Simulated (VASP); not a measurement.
# Si (I4_1/amd) in VASP: further runs

Runs on Si. Level: PBE. Tasks: single point, relaxation of cell and atoms.

All numbers are computed with VASP 6.6.1; they aren't measurements. Logs are shortened: lines on timing, memory, paths and dates and some standing lists are left out, and cuts for length are marked.

**1. The cell of the first run**

Symmetry: I4_1/amd, No. 141, tetragonal system. Conventional cell: a = 4.419 Å, b = 4.419 Å, c = 2.380 Å, α = 90.00°, β = 90.00°, γ = 90.00°. Si (site symmetry -4m2) has 10 Si at 2.29 to 2.84 Å within 3.0 Å.

**2. Single point, PBE**

INCAR reads:

```
  PREC = Accurate
  ENCUT = 520
  EDIFF = 1E-6
  ISMEAR = -1
  SIGMA = 0.1
  LREAL = False
  LASPH = True
  NELM = 80
  ALGO = Normal
  ISIF = 2
  LWAVE = False
  LCHARG = False
  GGA = PE
  NBANDS = 11
```

KPOINTS reads:

```
Automatic mesh
0
Gamma
  18 18 18
```

POSCAR reads:

```
Si
1.0
   -2.2093537460      2.2093537460      1.1898705795
    2.2093537460     -2.2093537460      1.1898705795
    2.2093537460      2.2093537460     -1.1898705795
Si
2
Direct
   -0.3750000000     -0.1250000000     -0.2500000000
    0.3750000000      0.1250000000      0.2500000000
```

Potentials or basis: VASP PAW PBE potentials, release 64 (Si).

Run with:

```
$ cat potpaw_PBE.64/Si/POTCAR > POTCAR
$ mpirun -np 1 vasp_std > vasp.out
```

OUTCAR:

```text
PREC = Accurate
   ENCUT = 520
   EDIFF = 1E-6
   ISMEAR = -1
   LREAL = False
   LASPH = True
   NELM = 80
   ISIF = 2
   GGA = PE

 ion  position               nearest neighbor table
   1  0.625  0.875  0.750-   2 2.29   2 2.29   2 2.29   2 2.29   2 2.84   2 2.84   2 2.84   2 2.84

   2  0.375  0.125  0.250-   1 2.29   1 2.29   1 2.29   1 2.29   1 2.84   1 2.84   1 2.84   1 2.84

  LATTYP: Found a body centered tetragonal cell.
 ALAT       =     4.4187074920
 C/A-ratio  =     0.5385604644

  Lattice vectors:

 A1 = (  -2.2093537460,   2.2093537460,   1.1898705795)
 A2 = (   2.2093537460,  -2.2093537460,   1.1898705795)
 A3 = (   2.2093537460,   2.2093537460,  -1.1898705795)

Analysis of symmetry for initial positions (statically):
=====================================================================
 Subroutine PRICEL returns:
 Original cell was already a primitive cell.

 Routine SETGRP: Setting up the symmetry group for a
 body centered tetragonal supercell.

 Subroutine GETGRP returns: Found 16 space group operations
 (whereof  4 operations were pure point group operations)
 out of a pool of 16 trial point group operations.

The static configuration has the point symmetry C_2h.
 The point group associated with its full space group is D_4h.

Analysis of symmetry for dynamics (positions and initial velocities):
=====================================================================
 Subroutine PRICEL returns:
 Original cell was already a primitive cell.

 Routine SETGRP: Setting up the symmetry group for a
 body centered tetragonal supercell.

 Subroutine GETGRP returns: Found 16 space group operations
 (whereof  4 operations were pure point group operations)
 out of a pool of 16 trial point group operations.

The dynamic configuration has the point symmetry C_2h.
 The point group associated with its full space group is D_4h.

 Subroutine INISYM returns: Found 16 space group operations
 (whereof  4 operations are pure point group operations),
 and found     1 'primitive' translations

----------------------------------------------------------------------------------------

                                     Primitive cell

  volume of cell :      23.2322

  direct lattice vectors                    reciprocal lattice vectors
    -2.209353746  2.209353746  1.189870579     0.000000000  0.226310522  0.420213768
     2.209353746 -2.209353746  1.189870579     0.226310522  0.000000000  0.420213768
     2.209353746  2.209353746 -1.189870579     0.226310522  0.226310522  0.000000000

  length of vectors
     3.343393478  3.343393478  3.343393478     0.477279859  0.477279859  0.320051410

  position of ions in fractional coordinates (direct lattice)
     0.625000000  0.875000000  0.750000000
     0.375000000  0.125000000  0.250000000

  ion indices of the primitive-cell ions
   primitive index   ion index
                 1           1
                 2           2

----------------------------------------------------------------------------------------

 KPOINTS: Automatic mesh

Automatic generation of k-mesh.
 Grid dimensions read from file:
 generate k-points for:   18   18   18

 Generating k-lattice:

  Cartesian coordinates                     Fractional coordinates (reciprocal lattice)
     0.000000000  0.012572807  0.023345209     0.055555556  0.000000000 -0.000000000
     0.012572807  0.000000000  0.023345209     0.000000000  0.055555556 -0.000000000
     0.012572807  0.012572807  0.000000000     0.000000000  0.000000000  0.055555556

  Length of vectors
     0.026515548  0.026515548  0.017780634

  Shift w.r.t. Gamma in fractional coordinates (k-lattice)
     0.000000000  0.000000000  0.000000000

 Subroutine IBZKPT returns following result:
 ===========================================

 Found    480 irreducible k-points:

 Following reciprocal coordinates:
            Coordinates               Weight
  0.000000  0.000000  0.000000      1.000000
  0.055556 -0.000000  0.000000      8.000000
  0.111111 -0.000000  0.000000      8.000000
  0.166667  0.000000  0.000000      8.000000
  0.222222  0.000000 -0.000000      8.000000
  0.277778  0.000000 -0.000000      8.000000
[... 16 lines left out ...]
 -0.277778  0.055556  0.000000     16.000000
 -0.222222  0.055556  0.000000     16.000000
 [... further k-points ...]
   k-points           NKPTS =    480   k-points in BZ     NKDIM =    480   number of bands    NBANDS=     11
   number of dos      NEDOS =    301   number of ions     NIONS =      2
   total plane-waves  NPLWV =  21952
   dimension x,y,z NGX =    28 NGY =   28 NGZ =   28
   dimension x,y,z NGXF=    56 NGYF=   56 NGZF=   56
   ions per type =               2
   NGX,Y,Z   is equivalent  to a cutoff of  13.92, 13.92, 13.92 a.u.
   NGXF,Y,Z  is equivalent  to a cutoff of  27.85, 27.85, 27.85 a.u.
 SYSTEM =  unknown system
   PREC   = accura    normal or accurate (medium, high low for compatibility)
   ISTART =      0    job   : 0-new  1-cont  2-samecut
   ICHARG =      2    charge: 1-file 2-atom 10-const
   ISPIN  =      1    spin polarized calculation?
   LNONCOLLINEAR =      F non collinear calculations
   LSORBIT =      F    spin-orbit coupling
   LASPH  =      T    aspherical Exc in radial PAW
   ENCUT  =  520.0 eV  38.22 Ry    6.18 a.u.   6.22  6.22  6.22*2*pi/ulx,y,z
   NELM   =     80;   NELMIN=  2; NELMDL= -5     # of ELM steps
   EDIFF  = 0.1E-05   stopping-criterion for ELM
   LREAL  =      F    real-space projection
   EDIFFG = 0.1E-04   stopping-criterion for IOM
   NSW    =      0    number of steps for IOM
   IBRION =     -1    ionic relax: 0-MD 1-quasi-New 2-CG
   NFREE  =      0    steps in history (QN), initial steepest desc. (CG)
   ISIF   =      2    stress and relaxation
   ISYM   =      2    0-nonsym 1-usesym 2-fastsym
   POTIM  = 0.5000    time-step for ionic-motion
   TEBEG  =    0.0;   TEEND  =   0.0 temperature during run
   PSTRESS=    0.0 pullay stress
   NELECT =       8.0000    total number of electrons
   NUPDOWN=      -1.0000    fix difference up-down
   EMIN   =  10.00;   EMAX   =-10.00  energy-range for DOS
   EFERMI =   0.00;   METHOD = LEGACY
   ISMEAR =    -1;   SIGMA  =   0.10  broadening in eV -4-tet -1-fermi 0-gaus
   EFERMI_NEDOS =   21; number of points for ismear=-14 and -15
   IALGO  =     38    algorithm
   IMIX   =      4    mixing-type and parameters
     AMIX     =   0.40;   BMIX     =  1.00
     AMIX_MAG =   1.60;   BMIX_MAG =  1.00
  volume/ion in A,a.u.               =      11.62        78.39
  Fermi-wavevector in a.u.,A,eV,Ry     =   1.147470  2.168404 17.914626  1.316688
  Thomas-Fermi vector in A             =   2.284150
   LORBIT       =      0    0 simple, 1 ext, 2 COOP (PROOUT), +10 PAW based schemes
   GGA     = PE    functional components
   LHFCALC =     F    Hartree Fock is set to
   AEXX    =    0.0000 exact exchange contribution
   IVDW    =     0    specifies the selected vdW correction
   LEPSILON=     F    determine dielectric tensor
   LRPA    =     F    only Hartree local field effects (RPA)
 non-spin polarized calculation
  energy-cutoff  :      520.00
  volume of cell :       23.23
 maximum number of plane-waves:       644
 NGX is ok and might be reduce to    28
   NGX = 13   NGY = 13   NGZ = 13

 number of electron       8.0000000 magnetization

 Free energy of the ion-electron system (eV)
  ---------------------------------------------------
  ext. energy  EPLUGINS =         0.00000000
  ---------------------------------------------------
  free energy    TOTEN  =        -9.28060772 eV

  energy without entropy =       -9.25873486  energy(sigma->0) =       -9.26967129

 E-fermi :  12.9760     XC(G=0): -12.0349

 val. band max:       12.9688678925   @ k =  -0.1111  -0.2778   0.0556
 cond. band min:      12.9771010490   @ k =   0.2222   0.0556   0.0000
 fundamental gap:      0.0082331564
 Fermi energy:        12.9759722715

 k-point     1 :       0.0000    0.0000    0.0000
  band No.  band energies     occupation
      1      -3.3727      2.00000
      2       9.7141      2.00000
      3       9.7141      2.00000
      4      11.4657      2.00000
      5      13.1524      0.29259
      6      21.2032      0.00000
      7      23.7159      0.00000
      8      24.1244      0.00000
      9      24.1244      0.00000
     10      25.8846      0.00000
     11      26.7400      0.00000

 k-point     2 :       0.0556   -0.0000    0.0000
  band No.  band energies     occupation
      1      -3.2708      2.00000
      2       9.5253      2.00000
      3       9.6332      2.00000
      4      11.8139      1.99998
      5      13.4227      0.02269
      6      20.8812      0.00000
      7      22.6122      0.00000
      8      24.0338      0.00000
      9      24.2046      0.00000
     10      25.5290      0.00000
     11      26.8099      0.00000

 k-point     3 :       0.1111   -0.0000    0.0000
  band No.  band energies     occupation
      1      -2.9653      2.00000
      2       9.2066      2.00000
      3       9.4687      2.00000
      4      12.5919      1.95796
      5      14.1530      0.00002
      6      20.0611      0.00000
      7      20.7337      0.00000
      8      23.2241      0.00000
      9      23.5831      0.00000
     10      23.6740      0.00000
     11      25.5437      0.00000

 k-point     4 :       0.1667    0.0000    0.0000
  band No.  band energies     occupation
      1      -2.4575      2.00000
      2       8.9741      2.00000
      3       9.3433      2.00000
      4      13.4845      0.01230
      5      15.2072      0.00000
      6      18.5226      0.00000
      7      19.0052      0.00000
      8      21.4571      0.00000
      9      22.0626      0.00000
     10      22.7028      0.00000
     11      25.5570      0.00000

 k-point     5 :       0.2222    0.0000   -0.0000
  band No.  band energies     occupation
      1      -1.7492      2.00000
      2       8.8901      2.00000
      3       9.3298      2.00000
      4      13.9247      0.00015
      5      16.4470      0.00000
      6      16.5935      0.00000
      7      18.0267      0.00000
      8      19.6648      0.00000
      9      20.9597      0.00000
     10      21.7081      0.00000
     11      26.0226      0.00000
[... 211 lines left out ...]
 k-point    21 :      -0.3889    0.0556    0.0000
  band No.  band energies     occupation
      1       0.5711      2.00000
      2       8.2839      2.00000
      3       9.8072      2.00000
      4      10.1613      2.00000
      5      14.4323      0.00000
      6      16.3329      0.00000
      7      18.1201      0.00000
      8      20.2482      0.00000
      9      21.0208      0.00000
     10      21.6476      0.00000
     11      27.1114      0.00000

 k-point    22 :      -0.3333    0.0556    0.0000
  band No.  band energies     occupation
      1      -0.5728      2.00000
      2       7.9758      2.00000
      3       9.5063      2.00000
      4      12.2912      1.99788
      5      15.5233      0.00000
      6      17.3978      0.00000
      7      17.9190      0.00000
      8      19.7443      0.00000
      9      20.1884      0.00000
     10      21.6946      0.00000
     11      26.3028      0.00000

 k-point    23 :      -0.2778    0.0556    0.0000
  band No.  band energies     occupation
      1      -1.5229      2.00000
      2       7.8449      2.00000
      3       9.3577      2.00000
      4      14.0101      0.00006
      5      16.4676      0.00000
      6      17.0396      0.00000
      7      17.9537      0.00000
      8      19.8811      0.00000
      9      20.7716      0.00000
     10      22.4665      0.00000
     11      25.6885      0.00000

 k-point    24 :      -0.2222    0.0556    0.0000
  band No.  band energies     occupation
      1      -2.2757      2.00000
      2       7.8926      2.00000
      3       9.3600      2.00000
      4      13.9878      0.00008
      5      16.1739      0.00000
      6      18.1456      0.00000
      7      18.2843      0.00000
      8      21.2797      0.00000
      9      22.0951      0.00000
     10      23.2895      0.00000
     11      25.4310      0.00000

 [... further k-points ...]
[... 5 lines left out ...]
  --------------------------------------------------------------------------------------
  -------------------------------------------------------------------------------------
  Total        7.9466713      7.9466713      7.9504483      0.0000000      0.0000000      0.0000000
  in kB      548.0315994    548.0315994    548.2920745      0.0000000      0.0000000      0.0000000
  external PRESSURE =     548.1184244 kB  Pullay stress =       0.0000000 kB

 VOLUME and BASIS-vectors are now :
 -----------------------------------------------------------------------------
  energy-cutoff  :      520.00
  volume of cell :       23.23
      direct lattice vectors                 reciprocal lattice vectors
    -2.209353746  2.209353746  1.189870579     0.000000000  0.226310522  0.420213768
     2.209353746 -2.209353746  1.189870579     0.226310522  0.000000000  0.420213768
     2.209353746  2.209353746 -1.189870579     0.226310522  0.226310522  0.000000000

 POSITION                                       TOTAL-FORCE (eV/Angst)
 -----------------------------------------------------------------------------------
      2.20935      1.10468      0.89240        -0.000000     -0.000000      0.000000
     -0.00000      1.10468      0.29747         0.000000      0.000000     -0.000000
 -----------------------------------------------------------------------------------
    total drift:                                0.000000      0.000000     -0.000000

  FREE ENERGIE OF THE ION-ELECTRON SYSTEM (eV)
  ---------------------------------------------------
  free  energy   TOTEN  =        -9.2806077162 eV

  energy  without entropy=       -9.2587348577  energy(sigma->0) =       -9.26967129
```

Wall time 2.4 min (1 thread of AMD EPYC 7R43 (Zen 3), shared host); peak memory 0.19 GiB.

Results:

- Free energy: -9.2806 eV
- Pressure: 54.8 GPa
- Band gap on the k mesh: zero (band 4 reaches 15.63 eV, above the bottom of band 5 at 7.66 eV)

Levels at points of the mesh, in eV from the Fermi level:
| k point | band 1 | band 2 | band 3 | band 4 | band 5 | band 6 | band 7 | band 8 |
| --- | --- | --- | --- | --- | --- | --- | --- | --- |
| (0.00, 0.00, 0.00) | -16.35 | -3.26 | -3.26 | -1.51 | 0.18 | 8.23 | 10.74 | 11.15 |
| (0.50, 0.00, 0.00) | -8.31 | -8.27 | -2.60 | -2.04 | -0.89 | 0.13 | 5.69 | 6.03 |
| (0.50, 0.50, 0.00) | -12.69 | -12.69 | -0.01 | -0.01 | 2.68 | 2.68 | 10.98 | 10.98 |
| (0.50, 0.50, 0.50) | -9.44 | -9.44 | -8.75 | -8.75 | 7.35 | 7.35 | 16.26 | 16.26 |

**3. Single point, PBE**

INCAR reads:

```
SYSTEM = Si
PREC = Accurate
ENCUT = 520
EDIFF = 1E-6
ISMEAR = -1
SIGMA = 0.1
LREAL = .FALSE.
LASPH = .TRUE.
NELM = 80
ALGO = Normal
ISIF = 2
LWAVE = .FALSE.
LCHARG = .TRUE.
GGA = PE
LELF = .TRUE.
LVHAR = .TRUE.
NBANDS = 11
```

KPOINTS reads:

```
Automatic mesh
0
G
  18 18 18
  0 0 0
```

POSCAR reads:

```
Si
1.0
   -2.2090683705      2.2090683705      1.1897587739
    2.2090683705     -2.2090683705      1.1897587739
    2.2090683705      2.2090683705     -1.1897587739
Si
2
Direct
   -0.3750000000     -0.1250000000     -0.2500000000
    0.3750000000      0.1250000000      0.2500000000
```

Potentials or basis: VASP PAW PBE potentials, release 64 (Si).

Run with:

```
$ cat potpaw_PBE.64/Si/POTCAR > POTCAR
$ mpirun -np 1 vasp_std > vasp.out
```

Run time: 2.4 min. Hardware: 1 thread of AMD EPYC 7R43 (Zen 3), shared host; peak memory 0.18 GiB.

The run converged. Its results:

```yaml
Free_energy: -9.2778 eV
Pressure: 54.9 GPa
Band_gap_on_the_k_mesh: zero (band 4 reaches 15.63 eV, above the bottom of band 5 at 7.66 eV)
```

Levels at points of the mesh, in eV from the Fermi level:
| k point | band 1 | band 2 | band 3 | band 4 | band 5 | band 6 | band 7 | band 8 | band 9 |
| --- | --- | --- | --- | --- | --- | --- | --- | --- | --- |
| (0.00, 0.00, 0.00) | -16.35 | -3.26 | -3.26 | -1.51 | 0.17 | 8.23 | 10.74 | 11.15 | 11.15 |
| (0.50, 0.00, 0.00) | -8.32 | -8.27 | -2.60 | -2.04 | -0.88 | 0.12 | 5.70 | 6.03 | 10.92 |
| (0.50, 0.50, 0.00) | -12.69 | -12.69 | -0.01 | -0.01 | 2.68 | 2.68 | 10.99 | 10.99 | 11.26 |
| (0.50, 0.50, 0.50) | -9.44 | -9.44 | -8.75 | -8.75 | 7.35 | 7.35 | 16.26 | 16.26 | 16.76 |

**4. Single point, PBE**

INCAR reads:

```
  PREC = Accurate
  ENCUT = 520
  EDIFF = 1E-6
  ISMEAR = -1
  SIGMA = 0.1
  LREAL = False
  LASPH = True
  NELM = 80
  ALGO = Normal
  ISIF = 2
  LWAVE = False
  LCHARG = False
  GGA = PE
  NBANDS = 11
```

KPOINTS reads:

```
Automatic mesh
0
Gamma
  18 18 18
```

POSCAR reads:

```
Si
1.0
   -2.2093537450      2.2093537450      1.1898705806
    2.2093537450     -2.2093537450      1.1898705806
    2.2093537450      2.2093537450     -1.1898705806
Si
2
Direct
   -0.3750000000     -0.1250000000     -0.2500000000
    0.3750000000      0.1250000000      0.2500000000
```

Run with:

```
$ cat potpaw_PBE.64/Si/POTCAR > POTCAR
$ mpirun -np 1 vasp_std > vasp.out
```

It took 76 s on 1 thread of AMD EPYC 9R45 (Zen 5), shared host; peak memory 0.19 GiB.

The run converged. Its results:

- Free energy: -9.2806 eV
- Pressure: 54.8 GPa
- Band gap on the k mesh: zero (band 4 reaches 15.63 eV, above the bottom of band 5 at 7.66 eV)

Levels at points of the mesh, in eV from the Fermi level:
```csv
k point,band 1,band 2,band 3,band 4,band 5,band 6,band 7,band 8,band 9
"(0.00, 0.00, 0.00)",-16.35,-3.26,-3.26,-1.51,0.18,8.23,10.74,11.15,11.15
"(0.50, 0.00, 0.00)",-8.31,-8.27,-2.60,-2.04,-0.89,0.13,5.69,6.03,10.92
"(0.50, 0.50, 0.00)",-12.69,-12.69,-0.01,-0.01,2.68,2.68,10.98,10.98,11.26
"(0.50, 0.50, 0.50)",-9.44,-9.44,-8.75,-8.75,7.35,7.35,16.26,16.26,16.76
```

**5. Relaxation of cell and atoms, PBE, target pressure 55 GPa, at which the enthalpy is minimised**

This run uses another cell than the first one, of 10.58 Å³/atom, 0.911 times its volume.

INCAR reads:

```
SYSTEM = Si
PREC = Accurate
ENCUT = 600
EDIFF = 1E-6
ISMEAR = -1
SIGMA = 0.1
LREAL = .FALSE.
LASPH = .TRUE.
NELM = 60
ALGO = Normal
ISIF = 3
LWAVE = .FALSE.
LCHARG = .FALSE.
GGA = PE
IBRION = 2
NSW = 60
EDIFFG = -0.005
PSTRESS = 550.0
```

KPOINTS reads:

```
regular mesh
0
G
  18 18 18
  0 0 0
```

POSCAR reads:

```
Si
1.0
   -2.1264725143      2.1264725143      1.1695598828
    2.1264725143     -2.1264725143      1.1695598828
    2.1264725143      2.1264725143     -1.1695598828
Si
2
Direct
   -0.3750000000     -0.1250000000     -0.2500000000
    0.3750000000      0.1250000000      0.2500000000
```

Run with:

```
$ cat potpaw_PBE.64/Si/POTCAR > POTCAR
$ mpirun -np 1 vasp_std > vasp.out
```

It took 5.2 min on 1 thread of AMD EPYC 9R45 (Zen 5), shared host; peak memory 0.19 GiB.

The run converged. Its results:

```
Free energy                                            : -9.2756 eV
Relaxed volume                                         : 11.61 Å³/atom
Relaxed cell                                           : a = 3.343 Å, b = 3.343 Å, c = 3.343 Å, α = 97.28°, β = 97.28°, γ = 138.30°
Space group after relaxing (to 0.05 Å)                 : I4_1/amd (No. 141)
Energy change on relaxing (the enthalpy is what falls) : -463.5 meV/atom
Ionic steps                                            : 9
Pressure after relaxing                                : 55.0 GPa
Band gap on the k mesh                                 : zero (band 4 reaches 15.64 eV, above the bottom of band 5 at 7.66 eV)
```

The path:
```tsv
step	energy change (eV)	largest force (eV/Å)	pressure (GPa)	volume (Å³)
1	0.0000	0.0000	89.18	21.15
2	-1.8758	0.0000	7.62	28.83
3	-0.9953	0.0000	52.40	23.42
4	-0.9416	0.0000	54.52	23.26
5	-0.9267	0.0000	55.11	23.22
6	-0.9117	0.0000	55.58	23.17
7	-0.9153	0.0000	55.47	23.18
8	-0.9471	0.0000	54.22	23.28
9	-0.9269	0.0000	55.01	23.22
```

Final structure:
```yaml
crystal:
  lattice:
    - [-2.20884, 2.20884, 1.18969]
    - [2.20884, -2.20884, 1.18969]
    - [2.20884, 2.20884, -1.18969]
  atoms:
    - { symbol: Si, position: [0.62500, 0.87500, 0.75000] }
    - { symbol: Si, position: [0.37500, 0.12500, 0.25000] }
```

Levels at points of the mesh, in eV from the Fermi level:
```tsv
k point	band 2	band 3	band 4	band 5	band 6	band 7
(0.00, 0.00, 0.00)	-3.26	-3.26	-1.51	0.17	8.23	10.74
(0.50, 0.00, 0.00)	-8.27	-2.60	-2.04	-0.88	0.12	5.70
(0.50, 0.50, 0.00)	-12.69	-0.01	-0.01	2.68	2.68	10.99
(0.50, 0.50, 0.50)	-9.44	-8.75	-8.75	7.35	7.35	16.27
```

Caveat: the cell is relaxed towards a set pressure, so the enthalpy falls and the energy may rise.

(Part 1 of 2 ends here.)
